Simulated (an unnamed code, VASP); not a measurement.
# Zn (Zn(0001), 4 layers) in two plane-wave programs, part 2 of 2

Wanted: the spread between two codes on one cell, functional and k mesh. Of the first pair: The structure shown is the start of the unnamed-code relaxation below; VASP solves that cell, so the two are compared at the walk's first step.

VASP 6.6.1 and the unnamed code.

So far: The starting structure; the unnamed code: relaxation, PBE; VASP: single point, PBE, start cell, pair 1.

## Step 3: VASP: single point, PBE, start cell, pair 1 (continued)

Level of this step: PBE; plane waves and PAW (Zn) (VASP).

Numbers of over 12 decimals in the logs are rounded to 6 here.

Parts of OUTCAR (step 3):

```text
ion  position               nearest neighbor table
   1  0.667  0.667  0.335-   2 2.91   2 2.91   2 2.91
   2  1.000  0.000  0.445-   3 2.91   3 2.91   3 2.91   1 2.91   1 2.91   1 2.91
   3  0.667  0.667  0.555-   2 2.91   2 2.91   2 2.91   4 2.91   4 2.91   4 2.91
   4  1.000  0.000  0.665-   3 2.91   3 2.91   3 2.91

  LATTYP: Found a hexagonal cell.
 ALAT       =     2.6600000000
 C/A-ratio  =     8.4230977443

 Subroutine GETGRP returns: Found 12 space group operations
 (whereof  6 operations were pure point group operations)

The static configuration has the point symmetry C_3v.
 The point group associated with its full space group is D_3d.

 Found     19 irreducible k-points:

   k-points           NKPTS =     19   k-points in BZ     NKDIM =     19   number of bands    NBANDS=     30

   dimension x,y,z NGX =    18 NGY =   18 NGZ =  150
   dimension x,y,z NGXF=    36 NGYF=   36 NGZF=  300

   ENCUT  =  400.0 eV  29.40 Ry    5.42 a.u.   4.34  4.34 36.54*2*pi/ulx,y,z

   NELECT =      48.0000    total number of electrons

 k-points in reciprocal lattice and weights: Automatic mesh
   0.00000000  0.00000000  0.00000000       0.007
   0.08333333 -0.00000000  0.00000000       0.042
   0.16666667  0.00000000  0.00000000       0.042
   0.25000000  0.00000000  0.00000000       0.042
   0.33333333 -0.00000000  0.00000000       0.042
   0.41666667  0.00000000  0.00000000       0.042
   0.50000000  0.00000000  0.00000000       0.021
   0.16666667  0.08333333  0.00000000       0.042
   0.25000000  0.08333333  0.00000000       0.083
[...]
-0.41666667  0.25000000  0.00000000       0.083
  -0.33333333  0.33333333  0.00000000       0.014

 dipolmoment           0.000000      0.000000     -0.000000 electrons x Angstroem

 average (electrostatic) potential at core
       1 -40.7216       2 -40.9234       3 -40.9234       4 -40.7216

 E-fermi :  -0.7040

 k-point     1 :       0.0000    0.0000    0.0000
  band No.  band energies     occupation
    ...
     21      -7.8742      2.00000
     22      -7.8742      2.00000
     23      -7.6021      2.00000
     24      -5.5237      2.00000
     25      -3.3350      2.00000
     26      -0.2978      0.03386
     27       2.1106      0.00000
     28       3.1272      0.00000
     29       3.3730      0.00000
     30       5.0654      0.00000

 k-point     2 :       0.0833   -0.0000    0.0000
  band No.  band energies     occupation
    ...
     21      -7.8833      2.00000
     22      -7.8789      2.00000
     23      -7.3820      2.00000
     24      -5.3715      2.00000
     25      -3.0648      2.00000
     26      -0.0970      0.00461
     27       2.3006      0.00000
     28       3.3250      0.00000
     29       3.5683      0.00000
     30       5.2642      0.00000

 k-point     3 :       0.1667    0.0000    0.0000
  band No.  band energies     occupation
    ...
     21      -7.8933      2.00000
     22      -7.8913      2.00000
     23      -6.9008      2.00000
     24      -4.9100      2.00000
     25      -2.3004      2.00000
     26       0.5026      0.00001
     27       2.8695      0.00000
     28       3.9166      0.00000
     29       4.1531      0.00000
     30       5.8559      0.00000

  Total       -1.3763230     -1.3763230     -0.0223722     -0.0000000     -0.0000000      0.0000000
  in kB      -16.0614059    -16.0614059     -0.2610792     -0.0000000     -0.0000000      0.0000000
  external PRESSURE =     -10.7946303 kB  Pullay stress =       0.0000000 kB

  energy-cutoff  :      400.00
  volume of cell :      137.29
      direct lattice vectors                 reciprocal lattice vectors
     2.660000000  0.000000000  0.000000000     0.375939850 -0.217048973  0.000000000
     1.330000000  2.303627574  0.000000000     0.000000000  0.434097947  0.000000000
     0.000000000  0.000000000 22.405440000     0.000000000  0.000000000  0.044632018

 POSITION                                       TOTAL-FORCE (eV/Angst)
 -----------------------------------------------------------------------------------
      2.66000      1.53575      7.50000         0.000000     -0.000000     -0.033792
      2.66000      0.00000      9.96848        -0.000000      0.000000      0.025355
      2.66000      1.53575     12.43696        -0.000000      0.000000     -0.025355
      2.66000      0.00000     14.90544         0.000000      0.000000      0.033792
 -----------------------------------------------------------------------------------
    total drift:                                0.000101     -0.000058      0.000011

  FREE ENERGIE OF THE ION-ELECTRON SYSTEM (eV)
  ---------------------------------------------------
  free  energy   TOTEN  =        -4.2195713888 eV

  energy  without entropy=       -4.1836345618  energy(sigma->0) =       -4.20160298

 vacuum level on the upper side and lower side of the slab         3.176         3.176

 total charge
# of ion       s       p       d       tot
------------------------------------------
    1        0.604   0.406   9.715  10.725
    2        0.596   0.452   9.718  10.766
    3        0.596   0.452   9.718  10.766
    4        0.604   0.406   9.715  10.725
--------------------------------------------------
tot          2.398   1.717  38.866  42.982

[... 3 further parts left out ...]
```

## Step 4: Side by side

Known differences besides the potentials themselves: the cutoff is 420 eV in the unnamed code and 400 eV in VASP. Total energies have different zeros and are not compared.

The largest component of a force difference here is 6 meV/Å. Where the cell holds vacuum, a pressure given here is an average over it and none of the material.

## Step 5: unnamed code: relaxation, PBE

This run makes the geometry at which the two programs are then compared.

The structure compared here is the end of the unnamed-code relaxation.

This is the run of step 2 again, met here at its other cell.

## Step 6: VASP: single point, PBE, relaxed atoms in a fixed cell, pair 2

The same cell, functional, mesh and smearing now go to VASP, with its own data sets.

INCAR

```
SYSTEM = Zn
PREC = Accurate
ENCUT = 400
EDIFF = 1E-06
NELM = 120
ISMEAR = -1
SIGMA = 0.1
LREAL = .FALSE.
ALGO = Normal
GGA = PE
NBANDS = 30
LORBIT = 11
LWAVE = .FALSE.
LCHARG = .FALSE.
ISIF = 2
LDIPOL = .TRUE.
IDIPOL = 3
DIPOL = 0.5 0.5 0.5
LVHAR = .TRUE.
LASPH = .TRUE.
GGA_COMPAT = .FALSE.
NELMDL = -8
```

POSCAR

```
Zn
1.0
    2.6600000000      0.0000000000      0.0000000000
    1.3300000000      2.3036275741      0.0000000000
    0.0000000000      0.0000000000     22.4054400000
Zn
4
Direct
    0.6666666667      0.6666666667      0.3347401345
    0.0000000000      0.0000000000      0.4449133782
    0.6666666667      0.6666666667      0.5551308313
    0.0000000000      0.0000000000      0.6660710686
```

KPOINTS

```
Automatic mesh
0
Gamma
12 12 1
0 0 0
```

The projector-augmented-wave data sets are Zn (PBE family, release 64).

Command:

```
$ mpirun -np 1 vasp_std
```

Output:

```text
[... set-up lines as in an earlier step ...]
 entering main loop
       N       E                     dE             d eps       ncg     rms          rms(c)
DAV:   1     0.267385051432E+03    0.26739E+03   -0.20704E+04  1140   0.164E+03
DAV:   2     0.151551153465E+02   -0.25223E+03   -0.24671E+03  1170   0.360E+02
DAV:   3    -0.436727263053E+01   -0.19522E+02   -0.19440E+02  1266   0.121E+02
DAV:   4    -0.460188884348E+01   -0.23462E+00   -0.23454E+00  1242   0.137E+01
[...]
DAV:  24    -0.421992737032E+01   -0.32501E-05   -0.35378E-07   738   0.927E-03    0.168E-03
DAV:  25    -0.421993169972E+01   -0.43294E-05   -0.40677E-07   708   0.229E-02    0.550E-04
DAV:  26    -0.421993253761E+01   -0.83789E-06   -0.14426E-07   696   0.450E-03
   1 F= -.42199325E+01 E0= -.42022183E+01  d E =-.354285E-01
```

From OUTCAR (step 6):

```text
  Total       -1.3898878     -1.3898878     -0.0605490     -0.0000000      0.0000000      0.0000000
  in kB      -16.2197042    -16.2197042     -0.7065941     -0.0000000      0.0000000      0.0000000
  external PRESSURE =     -11.0486675 kB  Pullay stress =       0.0000000 kB

 POSITION                                       TOTAL-FORCE (eV/Angst)
 -----------------------------------------------------------------------------------
      2.66000      1.53575      7.50000         0.000000      0.000000     -0.033936
      0.00000      0.00000      9.96848        -0.000000      0.000000      0.025232
      2.66000      1.53575     12.43795         0.000000     -0.000000     -0.001177
      0.00000      0.00000     14.92362        -0.000000      0.000000      0.009881
 -----------------------------------------------------------------------------------
    total drift:                               -0.000000     -0.000000     -0.001820

  FREE ENERGIE OF THE ION-ELECTRON SYSTEM (eV)
  ---------------------------------------------------
  free  energy   TOTEN  =        -4.2199325376 eV

  energy  without entropy=       -4.1845040530  energy(sigma->0) =       -4.20221830

[... 2 parts as in an earlier step ...]

[... 1 further part left out ...]
[key lines of the parts left out:]
E-fermi :  -0.7027
```

## Step 7: Differences

The two programs side by side:

```tsv
quantity	unnamed code	VASP	difference
work function, lower of the two faces (eV)	3.87	3.87	0.00
work function, higher of the two faces (eV)	3.88	3.88	0.00
```

The largest component of a force difference here is 5 meV/Å. Where the cell holds vacuum, a pressure given here is an average over it and none of the material.

## Step 8: What came out

| Quantity | Value |
| --- | --- |
| r.m.s. force difference (single point, PBE, start cell, pair 1) | 2.3 meV/Å |
| difference in work function, lower of the two faces (single point, PBE, relaxed atoms in a fixed cell, pair 2) | 0.0026 eV |

**Reading.** The r.m.s. force difference is 2.3 meV/Å (single point, PBE, start cell, pair 1), within the 12 meV/Å picked in this series as the mark of a large difference. How closely two codes agree says nothing of how well the functional describes the real material.

[Lines on the potential files, build, host, timing and source positions are cut from VASP's logs without a mark.]

[Logs are printed without paths, hosts, clocks, repeated set-up lines and the standing remarks that a program may print on its own settings, such as how far it seeks lower states.]

[Hosts, paths, dates, database ids (printed as entryN), source tags and the programs' standing remarks are cut or masked in the printed files.]

[VASP runs that did not converge can be left out without a line of their own.]
